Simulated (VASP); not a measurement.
The system is Ga2PN.

```
Ga P N
1.0
     3.11670    0.00000    0.00000
     0.00000    3.11670    0.00000
     0.00000    0.00000    6.21740
Ga P N
2 1 1
Direct
  0.00000 0.00000 0.75795
  0.00000 0.00000 0.24205
  0.50000 0.50000 0.00000
  0.50000 0.50000 0.50000
```

The cell was built by a generator and needn't be a form met in nature.

* Program: VASP 6.6.1
* Task: relaxation of cell and atoms
* Functional: PBE
* Potentials or basis: VASP PAW PBE potentials, release 64 (Ga_d, P, N)
* Cutoff: 520 eV
* k mesh: 5 × 5 × 3
* Occupations: gaussian, width 0.15 eV
* Spin: no spin polarisation

At the start: pressure -6.2 GPa; volume 15.10 Å³/atom.

**Question.** Where does the relaxation end?

**Answer.** Over 9 steps the energy falls by 213.8 meV/atom and the volume is 13.27 Å³/atom (-12.1 %); space group P4/mmm (No. 123, to 0.05 Å).

The path:
| step | energy change (eV) | largest force (eV/Å) | pressure (GPa) | volume (Å³) |
| --- | --- | --- | --- | --- |
| 1 | 0.0000 | 2.0664 | -6.21 | 60.39 |
| 2 | -0.5129 | 1.5649 | -1.96 | 55.41 |
| 3 | -0.7019 | 0.9232 | 6.19 | 50.62 |
| 4 | -0.8516 | 0.1069 | 0.63 | 53.15 |
| 5 | -0.8531 | 0.0395 | -0.76 | 53.47 |
| 6 | -0.8530 | 0.0803 | 0.69 | 53.33 |
| 7 | -0.8532 | 0.0184 | -0.69 | 53.40 |
| 8 | -0.8549 | 0.1230 | 1.36 | 52.86 |
| 9 | -0.8553 | 0.0698 | -0.20 | 53.07 |

Final structure:
```
Ga P N
1.0
     2.94043    0.00000    0.00000
     0.00000    2.94043    0.00000
     0.00000    0.00000    6.13764
Ga P N
2 1 1
Direct
  0.00000 0.00000 0.70804
  0.00000 0.00000 0.29196
  0.50000 0.50000 0.00000
  0.50000 0.50000 0.50000
```

Caveat: the k mesh is coarse (spacing up to 0.40 Å⁻¹), so the values aren't converged; the relaxation stopped at a loose force limit of 0.08 eV/Å, so its end isn't a converged minimum.

The PBE cell relaxation behind this (4 atoms in its input) needed 24 s of wall time on 2 MPI ranks of Intel Xeon Platinum 8375C (Ice Lake). Launch command: `mpirun -np 2 vasp_std > vasp.out`. The host was shared with other jobs, which can slow a run.
